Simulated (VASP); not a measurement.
Here is the system:

```
CELL_PARAMETERS angstrom
      3.83444     0.00000     0.00000
      0.00000     3.83444     0.00000
      0.00000     0.00000     3.83444
ATOMIC_POSITIONS crystal
  W  0.00000 0.00000 0.00000
  O  0.00000 0.00000 0.50000
  O  0.50000 0.00000 0.00000
  O  0.00000 0.50000 0.00000
```

All values below come from PBE GGA, VASP's PBE PAW potentials (set 64) (plane waves; VASP). Numerical set-up: 500 eV cut-off, Gaussian smearing of 0.050 eV, potentials W_sv O.

Unless said otherwise, spin-orbit coupling is left out, though it shifts the bands of the heavy elements here.

Give the energies of bands 8 to 19 at the high-symmetry points, in eV from the valence-band maximum.

```tsv
band	Γ	X	M	R
8	-3.11	-6.92	-7.03	-7.01
9	-3.11	-3.47	-6.74	-7.01
10	-3.11	-3.47	-5.34	-6.53
11	-1.15	-2.71	-3.41	-5.25
12	-1.15	-2.71	-3.41	-5.25
13	-1.15	-2.39	-2.29	-5.25
14	-1.05	-1.43	-1.86	0.00
15	-1.05	-1.07	-1.86	0.00
16	-1.05	-1.07	-0.01	0.00
17	0.57	0.63	3.97	5.30
18	0.57	3.95	3.97	5.30
19	0.57	3.95	5.28	5.30
```

The gap is indirect, 0.57 eV, from the valence maximum at R to the conduction minimum at Γ.

The structure comes from a computed database's WO3 entry (Pm-3m); how it stands against other phases isn't given here. It was relaxed first.
